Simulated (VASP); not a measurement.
# MnSi with PBEsol + D3(BJ) + U: from relaxation to properties, part 4 of 11

Aim: relax MnSi with PBEsol + D3(BJ) + U, compute its properties on that cell and hold them against experiment. The start is a cell from a database of measured crystal structures.

VASP 6.6.1; PBEsol with D3(BJ), DFT+U (Mn d 5 eV), spin-polarised from a ferromagnetic start; plane waves and PAW (Mn_pv, Si).

Still holding for the runs below: The magnetic state follows from one typed start and may not be the lowest. The k-mesh is coarse for a metal. A U on the itinerant d states of such a compound is hard to justify; it moves the bands at the Fermi level and favours large moments.

So far, moment of the cell, from the last line of the log (μB): step 2 (relaxing cell and atoms (PBEsol + D3(BJ) + U)) 15.3; step 3 (second relaxation) 15.2.

The database entry behind the starting cell differs from later determinations by our own check (0.1 to 0.3 % short, probably kX units), so it need not match the best structure at ambient conditions.

### 4. Single point with fields (PBEsol + D3(BJ) + U)

A single point on the relaxed cell gives a clean self-consistent state, with density, ELF and potential written out.

File INCAR:

```
SYSTEM = MnSi
PREC = Accurate
ENCUT = 400
EDIFF = 1E-06
NELM = 100
ISMEAR = 0
SIGMA = 0.05
LREAL = .FALSE.
ALGO = Normal
GGA = PS
IVDW = 12
NBANDS = 56
ISPIN = 2
MAGMOM = 4 4 4 4 0 0 0 0
LDAU = .TRUE.
LDAUTYPE = 2
LDAUL = 2 -1
LDAUU = 5 0
LDAUJ = 0 0
LDAUPRINT = 1
LASPH = .TRUE.
LMAXMIX = 4
LORBIT = 11
LWAVE = .FALSE.
LCHARG = .TRUE.
ISIF = 2
LELF = .TRUE.
LVHAR = .TRUE.
```

File POSCAR:

```
MnSi
1.0
    4.9185506269      0.0000000000      0.0000000000
    0.0000000000      4.9185506269      0.0000000000
    0.0000000000      0.0000000000      4.9185506269
Mn Si
4 4
Direct
    0.1474344538      0.1474344538      0.1474344538
    0.3525655462      0.8525655462      0.6474344538
    0.6474344538      0.3525655462      0.8525655462
    0.8525655462      0.6474344538      0.3525655462
    0.8459771784      0.8459771784      0.8459771784
    0.6540228216      0.1540228216      0.3459771784
    0.3459771784      0.6540228216      0.1540228216
    0.1540228216      0.3459771784      0.6540228216
```

File KPOINTS:

```
Automatic mesh
0
Gamma
5 5 5
0 0 0
```

PAW data sets: Mn_pv and Si (PBE family, release 64).

Launch:

```
mpirun -np 4 vasp_std
```

What it wrote:

```text
[banner, memory and clock lines left out]
running    4 mpi-ranks, on    1 nodes
 distrk:  each k-point on    4 cores,    1 groups
 distr:  one band on    1 cores,    4 groups

 POSCAR found type information on POSCAR MnSi
 POSCAR found :  2 types and       8 ions
 [... a notice as in an earlier step ...]

 LDA part: xc-table for (Slater+PW92), standard interpolation
 POSCAR, INCAR and KPOINTS ok, starting setup
 FFT: planning ... GRIDC
 FFT: planning ... GRID_SOFT
 FFT: planning ... GRID
 WAVECAR not read
 entering main loop
       N       E                     dE             d eps       ncg     rms          rms(c)
DAV:   1     0.684896701290E+03    0.68490E+03   -0.30881E+04  2536   0.115E+03
DAV:   2    -0.377531583559E+01   -0.68867E+03   -0.64733E+03  2472   0.371E+02
DAV:   3    -0.491069062982E+02   -0.45332E+02   -0.43720E+02  2704   0.108E+02
DAV:   4    -0.501002535682E+02   -0.99335E+00   -0.98832E+00  2848   0.153E+01
DAV:   5    -0.501159670157E+02   -0.15713E-01   -0.15712E-01  2688   0.216E+00    0.260E+01
DAV:   6    -0.516494017027E+02   -0.15334E+01   -0.46923E+01  2648   0.580E+01    0.332E+01
DAV:   7    -0.489800496049E+02    0.26694E+01   -0.11047E+01  2624   0.284E+01    0.118E+01
DAV:   8    -0.492150362174E+02   -0.23499E+00   -0.92617E-01  3152   0.495E+00    0.736E+00
DAV:   9    -0.491085965764E+02    0.10644E+00   -0.27229E-01  3040   0.337E+00    0.455E+00
DAV:  10    -0.492237767595E+02   -0.11518E+00   -0.70533E-02  2800   0.181E+00    0.217E+00
DAV:  11    -0.492402547189E+02   -0.16478E-01   -0.38305E-02  3040   0.111E+00    0.457E-01
DAV:  12    -0.492407060930E+02   -0.45137E-03   -0.43360E-03  2784   0.279E-01    0.237E-01
DAV:  13    -0.492407719587E+02   -0.65866E-04   -0.21143E-04  2960   0.768E-02    0.901E-02
DAV:  14    -0.492407484877E+02    0.23471E-04   -0.68424E-05  2800   0.491E-02    0.432E-02
DAV:  15    -0.492407472510E+02    0.12367E-05   -0.14010E-05  2520   0.165E-02    0.172E-02
DAV:  16    -0.492407498046E+02   -0.25535E-05   -0.32605E-06  2480   0.104E-02    0.114E-02
DAV:  17    -0.492407505103E+02   -0.70580E-06   -0.53777E-07  1472   0.395E-03
   1 F= -.51701687E+02 E0= -.51699833E+02  d E =-.370784E-02  mag=    15.2410
```

Run time: 40 s. Hardware: 4 MPI ranks of Intel Xeon Platinum 8488C (Sapphire Rapids), shared host; peak memory 0.62 GiB.

OUTCAR, selected parts (step 4):

```text
  LATTYP: Found a simple cubic cell.
 ALAT       =     4.9185506269

 Found     11 irreducible k-points:

   ENCUT  =  400.0 eV  29.40 Ry    5.42 a.u.   8.02  8.02  8.02*2*pi/ulx,y,z

   NELECT =      68.0000    total number of electrons

atom =   1  type =  1  l = 2

 onsite density matrix

spin component  1

  0.9056 -0.0065 -0.0017 -0.0065  0.0006
 -0.0065  0.9056  0.0004 -0.0065 -0.0018
 -0.0017  0.0004  0.9000  0.0014  0.0000
 -0.0065 -0.0065  0.0014  0.9056  0.0012
  0.0006 -0.0018  0.0000  0.0012  0.9000

spin component  2

 occupancies and eigenvectors

  o =  0.0737  v =  0.0000  0.0000  0.0000  0.0000  0.0000  0.4950  0.2909  0.2298 -0.7859 -0.0038      0.0000  0.0000  0.0000  0.0000  0.0000  0.0000  0.0000  0.0000  0.0000  0.0000
  o =  0.0737  v =  0.0000  0.0000  0.0000  0.0000  0.0000 -0.6216  0.7395  0.0038 -0.1179  0.2298      0.0000  0.0000  0.0000  0.0000  0.0000  0.0000  0.0000  0.0000  0.0000  0.0000
  o =  0.1057  v =  0.0000  0.0000  0.0000  0.0000  0.0000  0.5774  0.5774  0.0000  0.5774 -0.0000      0.0000  0.0000  0.0000  0.0000  0.0000  0.0000  0.0000  0.0000  0.0000  0.0000
  o =  0.1124  v =  0.0000  0.0000  0.0000  0.0000  0.0000  0.1300  0.0522 -0.9675 -0.1822  0.1059      0.0000  0.0000  0.0000  0.0000  0.0000  0.0000  0.0000  0.0000  0.0000  0.0000
  o =  0.1124  v =  0.0000  0.0000  0.0000  0.0000  0.0000 -0.1353  0.1802 -0.1059 -0.0449 -0.9675      0.0000  0.0000  0.0000  0.0000  0.0000  0.0000  0.0000  0.0000  0.0000  0.0000
  o =  0.8927  v =  0.5774  0.5774 -0.0000  0.5774 -0.0000  0.0000  0.0000  0.0000  0.0000  0.0000      0.0000  0.0000  0.0000  0.0000  0.0000  0.0000  0.0000  0.0000  0.0000  0.0000
  o =  0.8996  v =  0.1085 -0.1347  0.5059  0.0262 -0.8447  0.0000  0.0000  0.0000  0.0000  0.0000      0.0000  0.0000  0.0000  0.0000  0.0000  0.0000  0.0000  0.0000  0.0000  0.0000
  o =  0.8996  v =  0.0929  0.0475  0.8447 -0.1404  0.5059  0.0000  0.0000  0.0000  0.0000  0.0000      0.0000  0.0000  0.0000  0.0000  0.0000  0.0000  0.0000  0.0000  0.0000  0.0000
  o =  0.9125  v =  0.3950 -0.8039 -0.0331  0.4089  0.1718  0.0000  0.0000  0.0000  0.0000  0.0000      0.0000  0.0000  0.0000  0.0000  0.0000  0.0000  0.0000  0.0000  0.0000  0.0000
  o =  0.9125  v = -0.7002  0.0080  0.1718  0.6922  0.0331  0.0000  0.0000  0.0000  0.0000  0.0000      0.0000  0.0000  0.0000  0.0000  0.0000  0.0000  0.0000  0.0000  0.0000  0.0000

atom =   2  type =  1  l = 2

 onsite density matrix

spin component  1

  0.9056  0.0065 -0.0017  0.0065  0.0006
  0.0065  0.9056 -0.0004 -0.0065  0.0018
 -0.0017 -0.0004  0.9000 -0.0014  0.0000
  0.0065 -0.0065 -0.0014  0.9056 -0.0012
  0.0006  0.0018  0.0000 -0.0012  0.9000

spin component  2

 occupancies and eigenvectors

  o =  0.0737  v =  0.0000  0.0000  0.0000  0.0000  0.0000 -0.1145  0.6238 -0.2004 -0.7382 -0.1125      0.0000  0.0000  0.0000  0.0000  0.0000  0.0000  0.0000  0.0000  0.0000  0.0000
  o =  0.0737  v =  0.0000  0.0000  0.0000  0.0000  0.0000  0.7864  0.4923  0.1125  0.2940 -0.2004      0.0000  0.0000  0.0000  0.0000  0.0000  0.0000  0.0000  0.0000  0.0000  0.0000
  o =  0.1057  v =  0.0000  0.0000  0.0000  0.0000  0.0000  0.5774 -0.5774  0.0000 -0.5774 -0.0000      0.0000  0.0000  0.0000  0.0000  0.0000  0.0000  0.0000  0.0000  0.0000  0.0000
  o =  0.1124  v =  0.0000  0.0000  0.0000  0.0000  0.0000  0.1104 -0.0762 -0.9729  0.1866 -0.0264      0.0000  0.0000  0.0000  0.0000  0.0000  0.0000  0.0000  0.0000  0.0000  0.0000
  o =  0.1124  v =  0.0000  0.0000  0.0000  0.0000  0.0000 -0.1517 -0.1715  0.0264  0.0197 -0.9729      0.0000  0.0000  0.0000  0.0000  0.0000  0.0000  0.0000  0.0000  0.0000  0.0000
  o =  0.8927  v = -0.5774  0.5774  0.0000  0.5774 -0.0000  0.0000  0.0000  0.0000  0.0000  0.0000      0.0000  0.0000  0.0000  0.0000  0.0000  0.0000  0.0000  0.0000  0.0000  0.0000
  o =  0.8996  v = -0.1409 -0.0503 -0.9721 -0.0907  0.1560  0.0000  0.0000  0.0000  0.0000  0.0000      0.0000  0.0000  0.0000  0.0000  0.0000  0.0000  0.0000  0.0000  0.0000  0.0000
  o =  0.8996  v = -0.0233 -0.1337  0.1560  0.1104  0.9721  0.0000  0.0000  0.0000  0.0000  0.0000      0.0000  0.0000  0.0000  0.0000  0.0000  0.0000  0.0000  0.0000  0.0000  0.0000
  o =  0.9125  v = -0.7991 -0.3234  0.1710 -0.4757 -0.0371  0.0000  0.0000  0.0000  0.0000  0.0000      0.0000  0.0000  0.0000  0.0000  0.0000  0.0000  0.0000  0.0000  0.0000  0.0000
  o =  0.9125  v =  0.0879  0.7360  0.0371 -0.6481  0.1710  0.0000  0.0000  0.0000  0.0000  0.0000      0.0000  0.0000  0.0000  0.0000  0.0000  0.0000  0.0000  0.0000  0.0000  0.0000

atom =   3  type =  1  l = 2

 onsite density matrix

spin component  1

  0.9056  0.0065  0.0017 -0.0065 -0.0006
  0.0065  0.9056  0.0004  0.0065 -0.0018
  0.0017  0.0004  0.9000 -0.0014  0.0000
 -0.0065  0.0065 -0.0014  0.9056 -0.0012
 -0.0006 -0.0018  0.0000 -0.0012  0.9000

spin component  2

 occupancies and eigenvectors

  o =  0.0737  v =  0.0000  0.0000  0.0000  0.0000  0.0000 -0.4440 -0.7927 -0.0727 -0.3487 -0.2180      0.0000  0.0000  0.0000  0.0000  0.0000  0.0000  0.0000  0.0000  0.0000  0.0000
  o =  0.0737  v =  0.0000  0.0000  0.0000  0.0000  0.0000 -0.6590  0.0551  0.2180  0.7141 -0.0727      0.0000  0.0000  0.0000  0.0000  0.0000  0.0000  0.0000  0.0000  0.0000  0.0000
[...]
0.0065  0.0065  0.0014  0.9056  0.0012
 -0.0006  0.0018 -0.0000  0.0012  0.9000

spin component  2

  0.0857  0.0100  0.0043 -0.0100 -0.0056
  0.0100  0.0857  0.0027 -0.0100  0.0065
  0.0043  0.0027  0.1103  0.0070  0.0000
 -0.0100 -0.0100  0.0070  0.0857  0.0009
 -0.0056  0.0065  0.0000  0.0009  0.1103

 occupancies and eigenvectors

  o =  0.0737  v =  0.0000  0.0000  0.0000  0.0000  0.0000 -0.2165 -0.5539  0.2134 -0.7704  0.0853      0.0000  0.0000  0.0000  0.0000  0.0000  0.0000  0.0000  0.0000  0.0000  0.0000
  o =  0.0737  v =  0.0000  0.0000  0.0000  0.0000  0.0000  0.7646 -0.5698 -0.0853  0.1948  0.2134      0.0000  0.0000  0.0000  0.0000  0.0000  0.0000  0.0000  0.0000  0.0000  0.0000
  o =  0.1057  v =  0.0000  0.0000  0.0000  0.0000  0.0000 -0.5774 -0.5774  0.0000  0.5774 -0.0000      0.0000  0.0000  0.0000  0.0000  0.0000  0.0000  0.0000  0.0000  0.0000  0.0000
  o =  0.1124  v =  0.0000  0.0000  0.0000  0.0000  0.0000 -0.1175 -0.0680 -0.9730 -0.1854  0.0198      0.0000  0.0000  0.0000  0.0000  0.0000  0.0000  0.0000  0.0000  0.0000  0.0000
  o =  0.1124  v =  0.0000  0.0000  0.0000  0.0000  0.0000  0.1463 -0.1749 -0.0198 -0.0286 -0.9730      0.0000  0.0000  0.0000  0.0000  0.0000  0.0000  0.0000  0.0000  0.0000  0.0000
  o =  0.8927  v =  0.5774  0.5774 -0.0000 -0.5774 -0.0000  0.0000  0.0000  0.0000  0.0000  0.0000      0.0000  0.0000  0.0000  0.0000  0.0000  0.0000  0.0000  0.0000  0.0000  0.0000
  o =  0.8996  v =  0.1194  0.0082 -0.9520  0.1276 -0.2511  0.0000  0.0000  0.0000  0.0000  0.0000      0.0000  0.0000  0.0000  0.0000  0.0000  0.0000  0.0000  0.0000  0.0000  0.0000
  o =  0.8996  v =  0.0784 -0.1426 -0.2511 -0.0642  0.9520  0.0000  0.0000  0.0000  0.0000  0.0000      0.0000  0.0000  0.0000  0.0000  0.0000  0.0000  0.0000  0.0000  0.0000  0.0000
  o =  0.9125  v = -0.8039  0.4020 -0.1659 -0.4020  0.0555  0.0000  0.0000  0.0000  0.0000  0.0000      0.0000  0.0000  0.0000  0.0000  0.0000  0.0000  0.0000  0.0000  0.0000  0.0000
  o =  0.9125  v = -0.0000  0.6962  0.0555  0.6962  0.1659  0.0000  0.0000  0.0000  0.0000  0.0000      0.0000  0.0000  0.0000  0.0000  0.0000  0.0000  0.0000  0.0000  0.0000  0.0000

 E-fermi :   8.8380

 spin component 1
 k-point     1 :       0.0000    0.0000    0.0000
  band No.  band energies     occupation
    ...
     38       5.7056      1.00000
     39       5.7056      1.00000
     40       8.7798      0.95002
     41       8.7798      0.95002
     42       8.7798      0.95002
     43       9.6339      0.00000
     44       9.6339      0.00000
     45      10.2121      0.00000
     46      10.2121      0.00000
     47      10.2121      0.00000
    ...

 k-point     2 :       0.2000    0.0000    0.0000
  band No.  band energies     occupation
    ...
     39       7.2433      1.00000
     40       7.6657      1.00000
     41       8.0445      1.00000
     42       8.5279      1.00000
     43       8.7768      0.95829
     44      10.0883      0.00000
     45      10.5353      0.00000
     46      10.6080      0.00000
     47      11.0291      0.00000
     48      12.0839      0.00000
    ...

 k-point     3 :       0.4000    0.0000    0.0000
  band No.  band energies     occupation
    ...
     38       5.7297      1.00000
     39       7.0729      1.00000
     40       7.4090      1.00000
     41       7.4572      1.00000
     42       7.6273      1.00000
     43       9.7455      0.00000
     44      10.6394      0.00000
     45      11.0559      0.00000
     46      11.0592      0.00000
     47      11.5583      0.00000
    ...

 k-point     4 :       0.2000    0.2000    0.0000
  band No.  band energies     occupation
    ...
     38       6.2277      1.00000
     39       7.0845      1.00000
     40       7.6350      1.00000
     41       7.9331      1.00000
     42       8.6851      0.99999
     43       8.9166      0.01313
     44       9.3420      0.00000
     45      10.6045      0.00000
     46      10.9428      0.00000
     47      11.3918      0.00000
    ...

 Edisp (eV)   -2.46094

  Total       0.01977     0.01977     0.01977    -0.00000    -0.00000     0.00000
  in kB       0.26623     0.26623     0.26623    -0.00000    -0.00000     0.00000
  external pressure =        0.27 kB  Pullay stress =        0.00 kB

  energy-cutoff  :      400.00
  volume of cell :      118.99
      direct lattice vectors                 reciprocal lattice vectors
     4.918550627  0.000000000  0.000000000     0.203311926  0.000000000  0.000000000
     0.000000000  4.918550627  0.000000000     0.000000000  0.203311926  0.000000000
     0.000000000  0.000000000  4.918550627     0.000000000  0.000000000  0.203311926

 POSITION                                       TOTAL-FORCE (eV/Angst)
 -----------------------------------------------------------------------------------
      0.72516      0.72516      0.72516        -0.000509     -0.000509     -0.000509
      1.73411      4.19339      3.18444         0.000509      0.000509     -0.000509
      3.18444      1.73411      4.19339        -0.000509      0.000509      0.000509
      4.19339      3.18444      1.73411         0.000509     -0.000509      0.000509
      4.16098      4.16098      4.16098        -0.001794     -0.001794     -0.001794
      3.21684      0.75757      1.70171         0.001794      0.001794     -0.001794
      1.70171      3.21684      0.75757        -0.001794      0.001794      0.001794
      0.75757      1.70171      3.21684         0.001794     -0.001794      0.001794
 -----------------------------------------------------------------------------------
    total drift:                                0.000000     -0.000000      0.000000

  FREE ENERGIE OF THE ION-ELECTRON SYSTEM (eV)
  ---------------------------------------------------
  free  energy   TOTEN  =       -51.7016872088 eV

  energy  without entropy=      -51.6979793737  energy(sigma->0) =      -51.69983329

 magnetization (x)
# of ion       s       p       d       tot
------------------------------------------
    1        0.014   0.010   4.031   4.054
    2        0.014   0.010   4.031   4.054
    3        0.014   0.010   4.031   4.054
    4        0.014   0.010   4.031   4.054
    5       -0.004  -0.131   0.000  -0.135
    6       -0.004  -0.131   0.000  -0.135
    7       -0.004  -0.131   0.000  -0.135
    8       -0.004  -0.131   0.000  -0.135
--------------------------------------------------
tot          0.041  -0.485  16.122  15.679

[... 9 parts as in an earlier step ...]

[... 10 further parts left out ...]
```

With spin, VASP writes an ELF for each channel.

This step gave:

```yaml
scf_cycles: 17
free_energy_toten: -51.7017 eV
energy_at_zero_smearing: -51.6998 eV
pressure: 0.02662 GPa
```

Valence electrons inside each PAW sphere by angular momentum. Sphere charges, by row:

| atom | s (e) | p (e) | d (e) | tot (e) |
| --- | --- | --- | --- | --- |
| Mn1 | 0.299 | 6.278 | 4.972 | 11.55 |
| Mn2 | 0.299 | 6.278 | 4.972 | 11.55 |
| Mn3 | 0.299 | 6.278 | 4.972 | 11.55 |
| Mn4 | 0.299 | 6.278 | 4.972 | 11.55 |
| Si5 | 0.814 | 0.805 | 0 | 1.619 |
| Si6 | 0.814 | 0.805 | 0 | 1.619 |
| Si7 | 0.814 | 0.805 | 0 | 1.619 |
| Si8 | 0.814 | 0.805 | 0 | 1.619 |

Spin density in the ac plane at fractional y = 0.147, with atoms of Mn and Si within 0.2 Å of it.

Ten even steps from '0' (0.0 e/Å³) to '9' (5.5 e/Å³), each cell a mean:
```
00000000000000
00000000000000
00000000000000
00000000000000
00000000000000
00000000000000
00000000000000
00000000000000
00000000000000
00000000000000
13520000000000
17950000000000
15730000000000
01110000000000
```
Columns run along a (4.9 Å), rows up along c (4.9 Å). Atoms in or near the plane, at fractional coordinates: Mn at (0.15, 0.15), Si at (0.65, 0.35).

ELF of up spins in the ac plane at fractional y = 0.147, with atoms of Mn and Si within 0.2 Å of it. It is the smooth field of the valence electrons, not physical close to the nuclei.

Ten even steps from '_' (0.02) to '@' (0.72), each cell a mean:
```
::::::::::::::::::::::------
==--------::::::::::::--====
++******==--::::::::::--====
**%%%%##++--::::::::::----==
**%%@@%%**==----------------
++%%@@%%**====++####**==----
==**####++==++%%@@@@%%##==--
--==++====++##@@%%**##%%**==
::::::::--++%%@@++::++@@%%==
::------::==%%@@++--**@@%%--
--::::------##@@@@%%@@@@**::
--..__::--::++%%@@@@%%##==::
--::..::--::--++++**++==--::
--------::::::::::--------::
```
Columns run along a (4.9 Å), rows up along c (4.9 Å). Atoms in or near the plane, at fractional coordinates: Mn at (0.15, 0.15), Si at (0.65, 0.35).

Valence density in the ac plane at fractional y = 0.147, with atoms of Mn and Si within 0.2 Å of it. It is the smooth field of the valence electrons, not physical close to the nuclei.

Values in e/Å³, 14 rows by 14 columns, each cell a mean:
```
 0  0  0  0  0  0  0  0  0  0  0  0  0  0
 0  0  0  0  0  0  0  0  0  0  0  0  0  0
 0  0  0  0  0  0  0  0  0  0  0  0  0  0
 0  0  0  0  0  0  0  0  0  0  0  0  0  0
 0  0  0  0  0  0  0  0  0  0  0  0  0  0
 0  0  0  0  0  0  0  0  0  0  0  0  0  0
 0  0  0  0  0  0  0  0  0  0  0  0  0  0
 0  0  0  0  0  0  0  0  0  0  0  0  0  0
 0  0  0  0  0  0  0  0  0  0  0  0  0  0
 0  1  1  1  0  0  0  0  0  0  0  0  0  0
 2  6  8  5  1  0  0  0  0  0  0  0  0  0
 3 11 15  8  1  0  0  0  0  0  0  0  0  0
 2  8 11  6  1  0  0  0  0  0  0  0  0  0
 1  2  3  2  0  0  0  0  0  0  0  0  0  0
```
Columns run along a (4.9 Å), rows up along c (4.9 Å). Atoms in or near the plane, at fractional coordinates: Mn at (0.15, 0.15), Si at (0.65, 0.35).

In this run the pressure is 0.03 GPa, small enough to go on.

(Part 4 of 11 ends here.)

[Lines on the potential files, build, host, timing and source positions are cut from VASP's logs without a mark.]

[Logs are printed without paths, hosts, clocks, repeated set-up lines and the standing remarks that a program may print on its own settings, such as how far it seeks lower states.]

[Hosts, paths, dates, database ids (printed as entryN), source tags and the programs' standing remarks are cut or masked in the printed files.]

[A measured line is paired with the nearest computed mode of its activity, which favours agreement.]

[In band tables of VASP the shares of atoms and orbitals are scaled to a sum of 1 inside the atoms' spheres.]
